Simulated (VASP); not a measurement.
These are PBEsol GGA, VASP's PBE PAW potentials (set 64) (plane waves; VASP) values and carry that method's errors.

VASP input:

### KPOINTS
```
Automatic mesh
0
Gamma
10 10 10
0 0 0
```

INCAR:
```
ALGO = Normal
EDIFF = 1E-7
ENCUT = 480
GGA = PS
ISIF = 2
ISMEAR = 1
LASPH = .True.
LCHARG = .False.
LMAXMIX = 4
LREAL = .False.
LWAVE = .False.
NELM = 100
PREC = Accurate
SIGMA = 0.1
SYSTEM = Al3V
```

**POSCAR**
```
Al3V
1
   -1.8679436512     1.8576417366     4.1160960046
    1.8679436512    -1.8782455659     4.1254357229
    1.8679436512     1.8782455659    -4.1254357229
Al V
3 1
Direct
  0.5000000000   0.5000000000   0.0000000000
  0.7500000000   0.2500000000   0.5000000000
  0.2500000000   0.7500000000   0.5000000000
  0.0000000000   0.0000000000   0.0000000000
```

POTCAR, in this order: Al V_sv (PBE.64 set). Program: vasp_std.

The run wrote:

**OUTCAR**
```
 ion  position               nearest neighbor table
   1  0.500  0.500  0.000-   4 2.64   4 2.64   4 2.64   4 2.64   2 2.77   3 2.77   3 2.78   2 2.78
                             2 2.78   3 2.78   3 2.79   2 2.79
   2  0.750  0.250  0.500-   3 2.64   3 2.64   3 2.64   3 2.64   4 2.77   1 2.77   1 2.78   4 2.78
                             4 2.78   1 2.78   4 2.79   1 2.79
   3  0.250  0.750  0.500-   2 2.64   2 2.64   2 2.64   2 2.64   1 2.77   4 2.77   4 2.78   1 2.78
                             1 2.78   4 2.78   4 2.79   1 2.79
   4  0.000  0.000  0.000-   1 2.64   1 2.64   1 2.64   1 2.64   3 2.77   2 2.77   2 2.78   3 2.78
                             3 2.78   2 2.78   3 2.79   2 2.79
  LATTYP: Found a base centered monoclinic cell.
 ALAT       =     9.0317393985
 B/A-ratio  =     0.4136398469
 C/A-ratio  =     0.4136411396
 COS(beta)  =    -0.4090786153
 Subroutine PRICEL returns:
 Original cell was already a primitive cell.
 Subroutine GETGRP returns: Found  4 space group operations
The static configuration has the point symmetry C_2h.
The dynamic configuration has the point symmetry C_2h.
 Subroutine INISYM returns: Found  4 space group operations
 Subroutine IBZKPT returns following result:
 Found    282 irreducible k-points:

 Following reciprocal coordinates:
            Coordinates               Weight
  0.000000  0.000000  0.000000      1.000000
  0.100000 -0.000000  0.000000      2.000000
  0.200000 -0.000000  0.000000      2.000000
  0.300000 -0.000000  0.000000      2.000000
  0.400000 -0.000000  0.000000      2.000000
  0.500000 -0.000000  0.000000      1.000000
 -0.000000  0.100000  0.000000      4.000000
  0.100000  0.100000  0.000000      4.000000
  0.200000  0.100000 -0.000000      4.000000
  0.300000  0.100000  0.000000      4.000000
  0.400000  0.100000  0.000000      4.000000
  0.500000  0.100000  0.000000      4.000000
 -0.400000  0.100000 -0.000000      4.000000
 -0.300000  0.100000 -0.000000      4.000000
 -0.200000  0.100000 -0.000000      4.000000
...
```

**OSZICAR**
```
       N       E                     dE             d eps       ncg     rms          rms(c)
DAV:   1     0.114963535638E+03    0.11496E+03   -0.10075E+04  8748   0.130E+03
DAV:   2    -0.201930531404E+02   -0.13516E+03   -0.13395E+03  8684   0.336E+02
DAV:   3    -0.256512301839E+02   -0.54582E+01   -0.53464E+01 11729   0.586E+01
DAV:   4    -0.256956543438E+02   -0.44424E-01   -0.44388E-01  9280   0.668E+00
DAV:   5    -0.256965542373E+02   -0.89989E-03   -0.89987E-03 12088   0.985E-01    0.196E+01
DAV:   6    -0.274885700922E+02   -0.17920E+01   -0.86702E+01 11767   0.631E+01    0.198E+01
DAV:   7    -0.231958257164E+02    0.42927E+01   -0.50122E+01 11336   0.548E+01    0.639E+00
DAV:   8    -0.230347951078E+02    0.16103E+00   -0.23340E+00  9973   0.119E+01    0.686E-01
DAV:   9    -0.230319820078E+02    0.28131E-02   -0.28999E-02 10546   0.138E+00    0.401E-01
DAV:  10    -0.230307320587E+02    0.12499E-02   -0.89104E-03 10927   0.704E-01    0.865E-02
DAV:  11    -0.230306601072E+02    0.71951E-04   -0.62015E-04  9811   0.165E-01    0.274E-02
DAV:  12    -0.230306576398E+02    0.24674E-05   -0.30619E-05 10981   0.444E-02    0.164E-02
DAV:  13    -0.230306565954E+02    0.10444E-05   -0.61035E-06 10711   0.174E-02    0.530E-03
DAV:  14    -0.230306564633E+02    0.13215E-06   -0.16958E-06  9948   0.102E-02    0.185E-03
DAV:  15    -0.230306564019E+02    0.61366E-07   -0.13010E-07  5280   0.300E-03
   1 F= -.23030656E+02 E0= -.23030688E+02  d E =0.934242E-04
```

File OUTCAR:
```
------------------------ aborting loop because EDIFF is reached ----------------------------------------
  FORCE on cell =-STRESS in cart. coord.  units (eV):
  Direction    XX          YY          ZZ          XY          YZ          ZX
  --------------------------------------------------------------------------------------
  Total        0.1089656      0.1112269      0.1125719      0.0000000      0.2043688     -0.0000000
  in kB        3.0355499      3.0985439      3.1360127      0.0000000      5.6932783     -0.0000000
  external PRESSURE =       3.0900355 kB  Pullay stress =       0.0000000 kB
  volume of cell :       57.51
      direct lattice vectors                 reciprocal lattice vectors
    -1.867943651  1.857641737  4.116096005     0.000000000  0.267979044  0.122006616
     1.867943651 -1.878245566  4.125435723     0.267674027  0.000303344  0.121337426
     1.867943651  1.878245566 -4.125435723     0.267674027  0.267675700  0.000669189
  FREE ENERGIE OF THE ION-ELECTRON SYSTEM (eV)
  ---------------------------------------------------
  free  energy   TOTEN  =       -23.0306564019 eV

  energy  without entropy=      -23.0307498262  energy(sigma->0) =      -23.03068754
```
(Selected blocks of OUTCAR.)

File OUTCAR:
```
 val. band max:        9.1680741162   @ k =   0.4000  -0.4000   0.4000

 cond. band min:       9.1768420358   @ k =  -0.1000  -0.1000   0.1000


 Fermi energy:         9.1740727254

 k-point     1 :       0.0000    0.0000    0.0000
  band No.  band energies     occupation
      1     -54.4863      2.00000
      2     -28.5379      2.00000
      3     -28.5378      2.00000
      4     -28.3437      2.00000
      5      -1.7158      2.00000
      6       6.0440      2.00000
      7       6.2113      2.00000
      8       7.1114      2.00000
      9       7.4366      2.00000
     10       7.4371      2.00000
     11       9.1665      1.12818
     12      10.5956     -0.00000
     13      10.5982     -0.00000
     14      11.0220     -0.00000
     15      11.9579      0.00000

 k-point     2 :       0.1000   -0.0000    0.0000
  band No.  band energies     occupation
      1     -54.4862      2.00000
      2     -28.5397      2.00000
      3     -28.5377      2.00000
      4     -28.3436      2.00000
      5      -1.5844      2.00000
      6       5.5046      2.00000
      7       6.6116      2.00000
      8       6.9640      2.00000
      9       7.3137      2.00000
     10       7.5111      2.00000
     11       8.8994      2.00072
     12      10.1697     -0.00000
     13      10.7350     -0.00000
     14      10.9121     -0.00000
     15      12.0192      0.00000

 k-point     3 :       0.2000   -0.0000    0.0000
  band No.  band energies     occupation
      1     -54.4860      2.00000
      2     -28.5444      2.00000
      3     -28.5375      2.00000
      4     -28.3434      2.00000
      5      -1.1936      2.00000
      6       4.8672      2.00000
      7       5.9432      2.00000
      8       6.7655      2.00000
      9       7.6912      2.00000
     10       7.7160      2.00000
     11       8.5062      2.00000
     12       9.6459     -0.00000
     13      10.5882     -0.00000
     14      11.3238      0.00000
     15      12.1584      0.00000
...
```

The structure comes from a computed database's Al3V entry (I4/mmm); how it stands against other phases isn't given here. This cell was strained or had an atom moved on purpose. The run is not spin-polarised, so no magnetic state was tried.
